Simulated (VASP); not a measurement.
# NaTaO2 (R3m) in VASP: single point with r2SCAN

Aim: the single point of NaTaO2 with r2SCAN.

Everything below comes from runs of VASP 6.6.1. Logs are shortened: lines on timing, memory, paths and dates and some standing lists are left out, and cuts for length are marked.

## Step 1: Starting point

Symmetry: R3m, No. 160, trigonal system. The conventional cell has a = 2.960 Å, b = 2.960 Å, c = 17.835 Å, α = 90.00°, β = 90.00°, γ = 120.00°. Around Na (site symmetry 3m) lie 6 O at 2.33 to 2.41 Å. Around Ta (site symmetry 3m) lie 6 O at 2.17 Å. O (site symmetry 3m) is surrounded by 3 Ta at 2.17 Å and 3 Na at 2.33 Å. O (site symmetry 3m) has 3 Ta at 2.17 Å and 3 Na at 2.41 Å as nearest neighbours.

The cell was built by a generator and needn't be a form met in nature.

## Step 2: Single point, r2SCAN

INCAR

```
PREC = Accurate
ENCUT = 520
EDIFF = 1E-6
ISMEAR = 0
SIGMA = 0.03
LREAL = False
LASPH = True
NELM = 150
ALGO = Normal
ISIF = 2
LWAVE = False
LCHARG = False
METAGGA = R2SCAN
LMIXTAU = True
KPAR = 4
```

KPOINTS

```
Automatic mesh
0
Gamma
  10 10 10
```

POSCAR

```
NaTaO2                                  
1.0
    1.4801868464      0.8545862724      5.9451216451
   -1.4801868464      0.8545862724      5.9451216451
    0.0000000000     -1.7091725448      5.9451216451
  Na              Ta              O             
     1     1     2
Direct
     0.1691418671904756    0.1691418671904756    0.1691418671904756
     0.9993938120505987    0.9993938120505987    0.9993938120505987
     0.5915321648776057    0.5915321648776057    0.5915321648776057
     0.7406616758813271    0.7406616758813271    0.7406616758813271
```

Potentials or basis: VASP PAW PBE potentials, release 64 (Na_pv, Ta_pv, O).

Command:

```bash
$ cat potpaw_PBE.64/Na_pv/POTCAR potpaw_PBE.64/Ta_pv/POTCAR potpaw_PBE.64/O/POTCAR > POTCAR
$ mpirun -np 4 vasp_std > vasp.out
```

OUTCAR:

```text
PREC = Accurate
   ENCUT = 520
   EDIFF = 1E-6
   ISMEAR = 0
   LREAL = False
   LASPH = True
   NELM = 150
   ISIF = 2
   METAGGA = R2SCAN

 ion  position               nearest neighbor table
   1  0.169  0.169  0.169-   3 2.33   3 2.33   3 2.33   2 3.03
   2  0.999  0.999  0.999-   3 2.17   3 2.17   3 2.17   4 2.17   4 2.17   4 2.17   1 3.03
   3  0.592  0.592  0.592-   2 2.17   2 2.17   2 2.17   1 2.33   1 2.33   1 2.33
   4  0.741  0.741  0.741-   2 2.17   2 2.17   2 2.17

  LATTYP: Found a trigonal (rhomboedric) cell.
 ALAT       =     6.1859309867
 COS(alpha) =     0.8854874899

  Lattice vectors:

 A1 = (   1.4801868464,   0.8545862724,   5.9451216451)
 A2 = (  -1.4801868464,   0.8545862724,   5.9451216451)
 A3 = (   0.0000000000,  -1.7091725448,   5.9451216451)

Analysis of symmetry for initial positions (statically):
=====================================================================
 Subroutine PRICEL returns:
 Original cell was already a primitive cell.

 Routine SETGRP: Setting up the symmetry group for a
 trigonal (rhombohedral) supercell.

 Subroutine GETGRP returns: Found  6 space group operations
 (whereof  6 operations were pure point group operations)
 out of a pool of 12 trial point group operations.

The static configuration has the point symmetry C_3v.

Analysis of symmetry for dynamics (positions and initial velocities):
=====================================================================
 Subroutine PRICEL returns:
 Original cell was already a primitive cell.

 Routine SETGRP: Setting up the symmetry group for a
 trigonal (rhombohedral) supercell.

 Subroutine GETGRP returns: Found  6 space group operations
 (whereof  6 operations were pure point group operations)
 out of a pool of 12 trial point group operations.

The dynamic configuration has the point symmetry C_3v.

 Subroutine INISYM returns: Found  6 space group operations
 (whereof  6 operations are pure point group operations),
 and found     1 'primitive' translations

----------------------------------------------------------------------------------------

                                     Primitive cell

  volume of cell :      45.1216

  direct lattice vectors                    reciprocal lattice vectors
[... 82 lines left out ...]
   PREC   = accura    normal or accurate (medium, high low for compatibility)
   ISTART =      0    job   : 0-new  1-cont  2-samecut
   ICHARG =      2    charge: 1-file 2-atom 10-const
   ISPIN  =      1    spin polarized calculation?
   LNONCOLLINEAR =      F non collinear calculations
   LSORBIT =      F    spin-orbit coupling
   LASPH  =      T    aspherical Exc in radial PAW
   ENCUT  =  520.0 eV  38.22 Ry    6.18 a.u.  11.50 11.50 11.50*2*pi/ulx,y,z
   NELM   =    150;   NELMIN=  2; NELMDL= -5     # of ELM steps
   EDIFF  = 0.1E-05   stopping-criterion for ELM
   LREAL  =      F    real-space projection
[... 7 lines left out ...]
   TEBEG  =    0.0;   TEEND  =   0.0 temperature during run
   PSTRESS=    0.0 pullay stress
   NELECT =      30.0000    total number of electrons
   NUPDOWN=      -1.0000    fix difference up-down
   EMIN   =  10.00;   EMAX   =-10.00  energy-range for DOS
   EFERMI =   0.00;   METHOD = LEGACY
   ISMEAR =     0;   SIGMA  =   0.03  broadening in eV -4-tet -1-fermi 0-gaus
   EFERMI_NEDOS =   21; number of points for ismear=-14 and -15
   IALGO  =     38    algorithm
   IMIX   =      4    mixing-type and parameters
     AMIX     =   0.40;   BMIX     =  1.00
     AMIX_MAG =   1.60;   BMIX_MAG =  1.00
  volume/ion in A,a.u.               =      11.28        76.12
  Fermi-wavevector in a.u.,A,eV,Ry     =   1.428852  2.700138 27.777881  2.041617
  Thomas-Fermi vector in A             =   2.548869
   LORBIT       =      0    0 simple, 1 ext, 2 COOP (PROOUT), +10 PAW based schemes
   METAGGA = R2SCAN    functional components
   LHFCALC =     F    Hartree Fock is set to
   AEXX    =    0.0000 exact exchange contribution
   IVDW    =     0    specifies the selected vdW correction
   LEPSILON=     F    determine dielectric tensor
   LRPA    =     F    only Hartree local field effects (RPA)
 non-spin polarized calculation
 Gauss-broadening in eV      SIGMA  =   0.03
  energy-cutoff  :      520.00
  volume of cell :       45.12
 maximum number of plane-waves:      1252
 NGX is ok and might be reduce to    48
   NGX = 23   NGY = 23   NGZ = 23

 number of electron      30.0000003 magnetization

 Free energy of the ion-electron system (eV)
  ---------------------------------------------------
  ext. energy  EPLUGINS =         0.00000000
  ---------------------------------------------------
  free energy    TOTEN  =       -73.76836744 eV

  energy without entropy =      -73.76836744  energy(sigma->0) =      -73.76836744

 E-fermi :   5.9381     XC(G=0): -12.1745

 val. band max:        5.7999744369   @ k =   0.5000   0.5000   0.5000
 cond. band min:       7.5588745234   @ k =   0.1000  -0.0000   0.0000
 fundamental gap:      1.7589000865
 Fermi energy:         5.9380732483

 k-point     1 :       0.0000    0.0000    0.0000
  band No.  band energies     occupation
      1     -31.0425      2.00000
      2     -30.3265      2.00000
      3     -30.3265      2.00000
      4     -19.8856      2.00000
      5     -19.7539      2.00000
      6     -19.7539      2.00000
[... 505 lines left out ...]
      6     -19.7977      2.00000
[... 11 lines left out ...]
     18      10.2324      0.00000
     19      10.8900      0.00000

 [... further k-points ...]

------------------------ aborting loop because EDIFF is reached ----------------------------------------

  FORCE on cell =-STRESS in cart. coord.  units (eV):
  Direction    XX          YY          ZZ          XY          YZ          ZX
  --------------------------------------------------------------------------------------
  -------------------------------------------------------------------------------------
  Total       -1.3897368     -1.3897368     -1.4928610      0.0000000      0.0000000      0.0000000
  in kB      -49.3467645    -49.3467643    -53.0085004      0.0000000      0.0000000      0.0000000
  external PRESSURE =     -50.5673430 kB  Pullay stress =       0.0000000 kB

 VOLUME and BASIS-vectors are now :
 -----------------------------------------------------------------------------
  energy-cutoff  :      520.00
  volume of cell :       45.12
      direct lattice vectors                 reciprocal lattice vectors
     1.480186846  0.854586272  5.945121645     0.337795192  0.195026145  0.056068379
    -1.480186846  0.854586272  5.945121645    -0.337795192  0.195026145  0.056068379
     0.000000000 -1.709172545  5.945121645     0.000000000 -0.390052291  0.056068379

 POSITION                                       TOTAL-FORCE (eV/Angst)
 -----------------------------------------------------------------------------------
      0.00000      0.00000      3.01671         0.000000      0.000000      0.000609
      0.00000      0.00000     17.82455         0.000000      0.000000      0.005895
      0.00000      0.00000     10.55019         0.000000     -0.000000      0.094087
      0.00000      0.00000     13.20997         0.000000      0.000000     -0.100591
 -----------------------------------------------------------------------------------
    total drift:                               -0.000000     -0.000000     -0.013863

  FREE ENERGIE OF THE ION-ELECTRON SYSTEM (eV)
  ---------------------------------------------------
  free  energy   TOTEN  =       -73.7683674364 eV

  energy  without entropy=      -73.7683674364  energy(sigma->0) =      -73.76836744
```

OSZICAR:

```text
N       E                     dE             d eps       ncg     rms          rms(c)
DAV:   1     0.266578418360E+03    0.26658E+03   -0.17300E+04  4411   0.192E+03
DAV:   2    -0.634776302547E+02   -0.33006E+03   -0.31858E+03  5145   0.509E+02
DAV:   3    -0.848242591661E+02   -0.21347E+02   -0.20988E+02  5150   0.126E+02
[... 12 lines left out ...]
DAV:  16    -0.737683499196E+02   -0.35206E-04   -0.35214E-05  5049   0.618E-02    0.110E-02
DAV:  17    -0.737683602833E+02   -0.10364E-04   -0.35072E-05  5016   0.577E-02    0.167E-03
DAV:  18    -0.737683654836E+02   -0.52003E-05   -0.46538E-06  4680   0.239E-02    0.134E-03
DAV:  19    -0.737683673661E+02   -0.18825E-05   -0.16327E-06  3547   0.123E-02    0.835E-04
DAV:  20    -0.737683674364E+02   -0.70211E-07   -0.12478E-07  2582   0.435E-03
   1 F= -.73768367E+02 E0= -.73768367E+02  d E =-.106099E-13
```

It took 5.4 min on 4 MPI ranks of Intel Xeon Platinum 8488C (Sapphire Rapids), shared host; peak memory 0.43 GiB.

Results:

```
Free energy            : -73.7684 eV
Pressure               : -5.1 GPa
Largest force          : 0.101 eV/Å
Band gap on the k mesh : 1.76 eV, indirect (least direct gap 2.14 eV)
```

Forces on the atoms (eV/Å):
```
Na   0.000  0.000  0.001
Ta   0.000  0.000  0.006
O    0.000  0.000  0.094
O    0.000  0.000 -0.101
```

Caveat: the PAW data sets were made with another functional, which shifts forces and pressure a little; spin-orbit coupling is left out, which moves the levels of the heavy elements. A k mesh can miss the band edges.
